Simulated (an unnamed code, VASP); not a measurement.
# Cross-check of TiO2 between VASP and the unnamed code, part 3 of 3

Aim: how closely do two programs agree when they are given the same cell, functional and k mesh? The cell is taken from a series of runs on this material, whose earlier steps may have relaxed, scaled, displaced or heated it; both programs get it as it stands.

VASP 6.6.1 and the unnamed code.

So far: Starting point; the unnamed code: zone-centre phonons, PBE, pair 1; VASP: zone-centre phonons, PBE, pair 1; Differences.

### Step 5. VASP: zone-centre phonons, PBE, pair 2

Level of this step: PBE, no spin polarisation; plane waves and PAW (Ti_sv, O) (VASP).

Second derivatives magnify differences that forces hide, and they need a tight electronic threshold.

The input, INCAR:

```
SYSTEM = TiO2
PREC = Accurate
ENCUT = 600
EDIFF = 1E-08
NELM = 120
ISMEAR = 0
SIGMA = 0.01
LREAL = .FALSE.
ALGO = Normal
GGA = PE
NBANDS = 18
LASPH = .TRUE.
LORBIT = 11
LWAVE = .FALSE.
LCHARG = .FALSE.
ISIF = 2
IBRION = 8
GGA_COMPAT = .FALSE.
EFERMI = MIDGAP
NELMDL = -8
KPAR = 2
```

The input, POSCAR:

```
TiO2
1.0
    2.8528338581      0.0000000000      0.0000000000
   -1.4264169290      2.4706265939      0.0000000000
    0.0000000000      0.0000000000     28.7000000000
Ti O
1 2
Direct
    0.3333333333      0.6666666667      0.3484320557
    0.6666666666      0.3333333334      0.3878182811
    0.6666666666      0.3333333334      0.3090458303
```

The input, KPOINTS:

```
Automatic mesh
0
Gamma
12 12 1
0 0 0
```

Potentials, in the order of the species: Ti_sv and O (PBE family, release 64).

On the command line:

```
$ mpirun -np 2 vasp_std
```

Numbers of over 12 decimals in the logs are rounded to 6 here.

Output:

```text
[... set-up lines as in an earlier step ...]
 entering main loop
       N       E                     dE             d eps       ncg     rms          rms(c)
DAV:   1     0.241919941054E+03    0.24192E+03   -0.12407E+04   836   0.119E+03
DAV:   2     0.405168412582E+01   -0.23787E+03   -0.23022E+03   962   0.304E+02
DAV:   3    -0.316513470215E+02   -0.35703E+02   -0.35549E+02  1032   0.124E+02
DAV:   4    -0.330907164312E+02   -0.14394E+01   -0.14369E+01   972   0.240E+01
[...]
DAV:  29    -0.251274780447E+02   -0.73938E-07   -0.54744E-10   452   0.254E-04    0.161E-05
DAV:  30    -0.251274780714E+02   -0.26708E-07   -0.24870E-10   448   0.165E-04    0.405E-05
DAV:  31    -0.251274780771E+02   -0.57275E-08    0.10049E-10   442   0.105E-04
   1 F= -.25127478E+02 E0= -.25127478E+02  d E =0.000000E+00
 Linear response reoptimize wavefunctions to high precision
DAV:   1    -0.251274780844E+02   -0.73205E-08    0.13616E-10   518   0.504E-05
DAV:   2    -0.251274780844E+02    0.25466E-10    0.18512E-10   444   0.210E-05
 Linear response DOF=           4
 Linear response progress:
[...]
RMM:  15    -0.357420522176E+00    0.68899E-07   -0.13356E-07  6842   0.231E-04    0.111E-05
RMM:  16    -0.357420439801E+00    0.82374E-07   -0.40942E-08  6645   0.142E-04    0.237E-06
RMM:  17    -0.357420434597E+00    0.52048E-08   -0.40801E-08  6870   0.826E-05    0.420E-06
 first order change of Fermi-energy  -0.92502E-04
 force on displaced ion       2 direction 1 :  -0.933   0.009   0.004
 Linear response progress:
  Degree of freedom:   4/  4
       N       E                     dE             d eps       ncg     rms          rms(c)
RMM:   1    -0.426957816647E+00   -0.42696E+00    0.11767E-01  1476   0.389E+00
RMM:   2    -0.408706654484E+00    0.18251E-01   -0.15604E-02  1309   0.934E-01    0.295E-01
RMM:   3    -0.409664091154E+00   -0.95744E-03   -0.23499E-03  1349   0.308E-01    0.171E-01
RMM:   4    -0.410513884375E+00   -0.84979E-03   -0.16308E-03  1283   0.281E-01    0.148E-01
[...]
RMM:  23    -0.410606802165E+00    0.31088E-07    0.34501E-08  1522   0.307E-05    0.230E-06
RMM:  24    -0.410606789959E+00    0.12206E-07   -0.34024E-08  1588   0.192E-05    0.721E-07
RMM:  25    -0.410606791000E+00   -0.10414E-08    0.15059E-08  1476   0.139E-05    0.472E-07
 first order change of Fermi-energy  -0.20480E+01
 force on displaced ion       2 direction 3 :  -0.000   0.000 -22.055
 Linear response finished
```

OUTCAR, selected parts (step 5):

```text
  Total        1.2763280      1.2763280      0.0850961      0.0000000      0.0000000      0.0000000
  in kB       10.1089811     10.1089811      0.6739921      0.0000000      0.0000000      0.0000000
  external PRESSURE =       6.9639848 kB  Pullay stress =       0.0000000 kB

 POSITION                                       TOTAL-FORCE (eV/Angst)
 -----------------------------------------------------------------------------------
     -0.00000      1.64708     10.00000        -0.000000      0.000000      0.000000
      1.42642      0.82354     11.13038        -0.000000     -0.000000      0.073780
      1.42642      0.82354      8.86962         0.000000     -0.000000     -0.073780
 -----------------------------------------------------------------------------------
    total drift:                                0.000001     -0.000001      0.000037

[... 2 further parts left out ...]
```

### Step 6. The unnamed code: zone-centre phonons, PBE, pair 2

The same cell, functional and mesh now go to the unnamed code, which takes its cutoff from its data sets.

The cell is taken from a series of runs on this material, whose earlier steps may have relaxed, scaled, displaced or heated it; both programs get it as it stands.

The input, input.yaml:

```yaml
crystal:
  lattice:
    - [2.8528338581, 0.0, 0.0]
    - [-1.426416929, 2.4706265939, 0.0]
    - [0.0, 0.0, 28.7]
  atoms:
    - { symbol: Ti, position: [0.3333333333, 0.6666666667, 0.3484320557] }
    - { symbol: O, position: [0.6666666667, 0.3333333333, 0.3878182811] }
    - { symbol: O, position: [0.6666666667, 0.3333333333, 0.3090458303] }
  periodic: [true, true, false]
kpoints:
  mp_grid: { grid: [12, 12, 1] }
hamiltonian:
  xc: pbe
  pseudopotentials: { kind: paw, paw: { folder: soft_1 } }
scf:
  occupations: { method: fixed }
output:
  eigenvalues: true
phonons:
  method: dfpt
```

On the command line:

```
$ dft run input.yaml --threads 4 --pin off --max-ram 16384MiB --backend cpu --events-out ev --progress --plain --runs-dir out
```

Output:

```text
[...]
Crystal: 3 atoms, lattice volume = 202.286 Å³
Basis set: ecut = 420 eV, 3959 PW (Γ), exchange–correlation on 40×40×384 points (8 copies of the dense FFT grid, shifted against one another)
Bands: 16, of which v1, the nominal top of the filled ones, is band 12 counted from 1 (11 counted from 0)
Symmetry: 12 space group operations
[...]
k-point 2: bands = [... 8 lower, -11.1128, -10.7069, -10.4976, -8.6619, -6.1562, -4.3533, -4.3158, -4.0215]
  k-point 42: bands = [... 8 lower, -11.5730, -10.7749, -10.5821, -8.8388, -7.3343, -4.8794, -3.8087, -3.6987]
[...]
ASR residual: 2.845e-4 → 0.000e0 eV/Å²; symmetrization residual: 7.897e-6 eV/Å²
[...]
ASR residual per site (eV/Å²): 1.55e-4 2.39e-4 2.84e-4
  Γ frequencies (cm⁻¹): -280.88 -280.88 0.00 0.00 0.00 420.21 420.21 621.49 720.33
[...]
[key lines of the parts left out:]
SCF converged after 16 iterations
Free energy (F): -3636.956717 eV
Fermi energy:    -8.621356 eV
```

It took 48 s on 4 threads of Arm Neoverse N1, shared host; peak memory 0.84 GiB.

### Step 7. Differences

The two programs side by side:

```tsv
quantity	unnamed code	VASP	difference
optical mode 1 to 2 (imaginary, printed as negative) (cm⁻¹)	-280.9	-277.4	-3.5
optical mode 3 to 4 (cm⁻¹)	420.2	426.0	-1.35 %
optical mode 5 (cm⁻¹)	621.5	619.7	+0.29 %
optical mode 6 (cm⁻¹)	720.3	720.7	-0.05 %
```

Modes are paired by rising frequency, not by their patterns, so a pair may set unlike modes beside each other; they are those without the splitting of longitudinal modes. Where the cell holds vacuum, a pressure given here is an average over it and none of the material.

### Step 8. VASP: zone-centre phonons, PBE, pair 3

Second derivatives magnify differences that forces hide, and they need a tight electronic threshold.

INCAR is that of step 5.

The input, POSCAR:

```
TiO2
1.0
    2.8240173544      0.0000000000      0.0000000000
   -1.4120086772      2.4955824180      0.0000000000
    0.0000000000      0.0000000000     28.7000000000
Ti O
1 2
Direct
    0.3334399823      0.6668799646      0.3484320557
    0.6666133422      0.3332266844      0.3878197314
    0.6666133422      0.3332266844      0.3090443800
```

KPOINTS is that of step 5.

On the command line:

```
$ mpirun -np 2 vasp_std
```

Output:

```text
[... set-up lines as in an earlier step ...]
 entering main loop
       N       E                     dE             d eps       ncg     rms          rms(c)
DAV:   1     0.241114131329E+03    0.24111E+03   -0.12440E+04  1892   0.119E+03
DAV:   2     0.424924422824E+01   -0.23686E+03   -0.22934E+03  2148   0.307E+02
DAV:   3    -0.316514125632E+02   -0.35901E+02   -0.35751E+02  2344   0.123E+02
DAV:   4    -0.330851502366E+02   -0.14337E+01   -0.14315E+01  2132   0.238E+01
[...]
DAV:  29    -0.251226225527E+02   -0.80541E-07   -0.12463E-09  1036   0.304E-04    0.233E-05
DAV:  30    -0.251226225825E+02   -0.29845E-07   -0.20117E-10  1038   0.142E-04    0.478E-05
DAV:  31    -0.251226225882E+02   -0.56425E-08    0.48676E-11  1014   0.128E-04
   1 F= -.25122623E+02 E0= -.25122623E+02  d E =0.000000E+00
 Linear response reoptimize wavefunctions to high precision
DAV:   1    -0.251226225950E+02   -0.67857E-08    0.13065E-10  1132   0.671E-05
DAV:   2    -0.251226225950E+02   -0.41837E-10    0.18905E-10  1006   0.244E-05
 Linear response DOF=           6
 Linear response progress:
[...]
RMM:  15    -0.357636627852E+00    0.51299E-07    0.60390E-08  3916   0.281E-04    0.628E-06
RMM:  16    -0.357636626595E+00    0.12568E-08   -0.17351E-07  3825   0.171E-04    0.678E-06
RMM:  17    -0.357636617428E+00    0.91677E-08    0.45547E-08  3875   0.102E-04    0.136E-06
 first order change of Fermi-energy  -0.49026E+00
 force on displaced ion       2 direction 2 :  -0.000  -0.947   0.361
 Linear response progress:
  Degree of freedom:   6/  6
       N       E                     dE             d eps       ncg     rms          rms(c)
RMM:   1    -0.427172242976E+00   -0.42717E+00    0.11560E-01  3369   0.390E+00
RMM:   2    -0.408710732548E+00    0.18462E-01   -0.15761E-02  2977   0.938E-01    0.295E-01
RMM:   3    -0.409671459841E+00   -0.96073E-03   -0.23551E-03  3076   0.308E-01    0.171E-01
RMM:   4    -0.410524531454E+00   -0.85307E-03   -0.16348E-03  2904   0.281E-01    0.148E-01
[...]
RMM:  19    -0.410614007513E+00    0.40119E-07    0.31920E-07  3802   0.150E-04    0.107E-05
RMM:  20    -0.410613951424E+00    0.56090E-07    0.20168E-07  3656   0.890E-05    0.961E-06
RMM:  21    -0.410613927446E+00    0.23977E-07    0.15350E-07  3811   0.486E-05    0.900E-06
 first order change of Fermi-energy  -0.20723E+01
 force on displaced ion       2 direction 3 :  -0.000   0.418 -22.053
 Linear response finished
```

Parts of OUTCAR (step 8):

```text
  Total        1.7618271      0.8181126      0.0848419      0.0000000      0.0000000      0.0000000
  in kB       13.9557342      6.4804104      0.6720473      0.0000000      0.0000000      0.0000000
  external PRESSURE =       7.0360640 kB  Pullay stress =       0.0000000 kB

 POSITION                                       TOTAL-FORCE (eV/Angst)
 -----------------------------------------------------------------------------------
      0.00000      1.66425     10.00000         0.000000      0.008336      0.000000
      1.41201      0.83159     11.13043        -0.000000     -0.004168      0.073694
      1.41201      0.83159      8.86957        -0.000000     -0.004168     -0.073694
 -----------------------------------------------------------------------------------
    total drift:                                0.000000     -0.000053      0.000039

[... 1 part as in an earlier step ...]

[... 1 further part left out ...]
```

### Step 9. The unnamed code: zone-centre phonons, PBE, pair 3

The same cell, functional and mesh now go to the unnamed code, which takes its cutoff from its data sets.

The cell is taken from a series of runs on this material, whose earlier steps may have relaxed, scaled, displaced or heated it; both programs get it as it stands.

input.yaml, the sections that differ from step 6:

```yaml
crystal:
  lattice:
    - [2.8240173544, 0.0, 0.0]
    - [-1.4120086772, 2.495582418, 0.0]
    - [0.0, 0.0, 28.7]
  atoms:
    - { symbol: Ti, position: [0.3334399823, 0.6668799646, 0.3484320557] }
    - { symbol: O, position: [0.6666133422, 0.3332266844, 0.3878197314] }
    - { symbol: O, position: [0.6666133422, 0.3332266844, 0.30904438] }
  periodic: [true, true, false]
# kpoints, hamiltonian, scf, output, phonons: as in step 6
```

On the command line:

```
$ dft run input.yaml --threads 4 --pin off --max-ram 16384MiB --backend cpu --events-out ev --progress --plain --runs-dir out
```

Output:

```text
[...]
Crystal: 3 atoms, lattice volume = 202.265 Å³
Basis set: ecut = 420 eV, 3971 PW (Γ), exchange–correlation on 40×40×384 points (8 copies of the dense FFT grid, shifted against one another)
Bands: 16, of which v1, the nominal top of the filled ones, is band 12 counted from 1 (11 counted from 0)
Symmetry: 4 space group operations
[...]
k-point 2: bands = [... 8 lower, -11.0354, -10.7209, -10.4498, -8.6687, -6.1692, -4.3343, -4.2929, -4.0729]
  k-point 42: bands = [... 8 lower, -11.5808, -10.7560, -10.6337, -8.8163, -7.3454, -4.8150, -3.8139, -3.7253]
[...]
ASR residual: 8.133e-5 → 0.000e0 eV/Å²; symmetrization residual: 4.251e-6 eV/Å²
[...]
ASR residual per site (eV/Å²): 4.83e-5 4.08e-5 8.13e-5
  Γ frequencies (cm⁻¹): -283.79 -278.00 0.00 0.00 0.00 418.53 421.55 621.86 720.40
[...]
[key lines of the parts left out:]
SCF converged after 16 iterations
Free energy (F): -3636.951900 eV
Fermi energy:    -8.608266 eV
```

The job ended after 71 s (4 threads of Arm Neoverse N1, shared host; peak memory 0.83 GiB).

### Step 10. Differences

Compared:

```tsv
quantity	unnamed code	VASP	difference
optical mode 1 (imaginary, printed as negative) (cm⁻¹)	-283.8	-280.1	-3.7
optical mode 2 (imaginary, printed as negative) (cm⁻¹)	-278.0	-275.5	-2.5
optical mode 3 (cm⁻¹)	418.5	424.0	-1.29 %
optical mode 4 (cm⁻¹)	421.6	427.8	-1.46 %
optical mode 5 (cm⁻¹)	621.9	620.1	+0.28 %
optical mode 6 (cm⁻¹)	720.4	720.7	-0.04 %
```

Modes are paired by rising frequency, not by their patterns, so a pair may set unlike modes beside each other; they are those without the splitting of longitudinal modes. Where the cell holds vacuum, a pressure given here is an average over it and none of the material.

### Step 11. What came out

| Item | Value |
| --- | --- |
| r.m.s. difference of the optical zone-centre modes, each program's sorted by frequency (zone-centre phonons, PBE, pair 1) | 3.8 cm⁻¹ |
| difference in optical mode 4 (zone-centre phonons, PBE, pair 1) | -1.4 % |
| r.m.s. difference of the optical zone-centre modes, each program's sorted by frequency (zone-centre phonons, PBE, pair 2) | 4.0 cm⁻¹ |
| difference in optical mode 3 to 4 (zone-centre phonons, PBE, pair 2) | -1.4 % |
| r.m.s. difference of the optical zone-centre modes, each program's sorted by frequency (zone-centre phonons, PBE, pair 3) | 3.9 cm⁻¹ |
| difference in optical mode 4 (zone-centre phonons, PBE, pair 3) | -1.5 % |

What this shows: The r.m.s. difference of the optical zone-centre modes, each program's sorted by frequency is 3.8 cm⁻¹ (zone-centre phonons, PBE, pair 1). Among the rows given in per cent, the largest difference of the zone-centre phonons, PBE, pair 1 pair is in optical mode 4, -1.4 %. Among the rows given in per cent, the largest difference of the zone-centre phonons, PBE, pair 2 pair is in optical mode 3 to 4, -1.4 %. Among the rows given in per cent, the largest difference of the zone-centre phonons, PBE, pair 3 pair is in optical mode 4, -1.5 %. How closely two codes agree says nothing of how well the functional describes the real material.

[Lines on the potential files, build, host, timing and source positions are cut from VASP's logs without a mark.]

[Logs are printed without paths, hosts, clocks, repeated set-up lines and the standing remarks that a program may print on its own settings, such as how far it seeks lower states.]

[Hosts, paths, dates, database ids (printed as entryN), source tags and the programs' standing remarks are cut or masked in the printed files.]

[VASP runs that did not converge can be left out without a line of their own.]
